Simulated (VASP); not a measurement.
A cell of HfN (rock salt) near equilibrium:

```xyz
2
Lattice="0.0000 2.2672 2.2672 2.2672 0.0000 2.2672 2.2672 2.2672 0.0000" Properties=species:S:1:pos:R:3 pbc="T T T"
Hf     0.0000     0.0000     0.0000
N      2.2672     2.2672     2.2672
```

Calculation: PBE GGA, VASP's PBE PAW potentials (set 64) (plane waves; VASP).

| run | ΔE (meV/atom) | σxx | σyy | σzz | largest shear component, with its sign (GPa) | largest force (eV/Å) |
|---|---|---|---|---|---|---|
| as it is | 0.0 | -0.07 | -0.07 | -0.07 | 0.00 | 0.000 |
| after one change | 22.4 | 15.90 | 15.90 | 4.65 | 0.00 | 0.000 |
Stress is in GPa, positive when the cell is compressed.

### Question
What was changed between the two runs?
(A) atom 2 (N) moved by -0.100 Å along y
(B) biaxial strain of -2.0 % in the xy plane
(C) atom 2 (N) moved by 0.100 Å along z
(D) uniaxial strain of +1.0 % along x

### Answer
B, biaxial strain of -2.0 % in the xy plane

The compound is HfN in the rock salt structure. The electron count is odd and the run is not spin-polarised, which forces a metal.
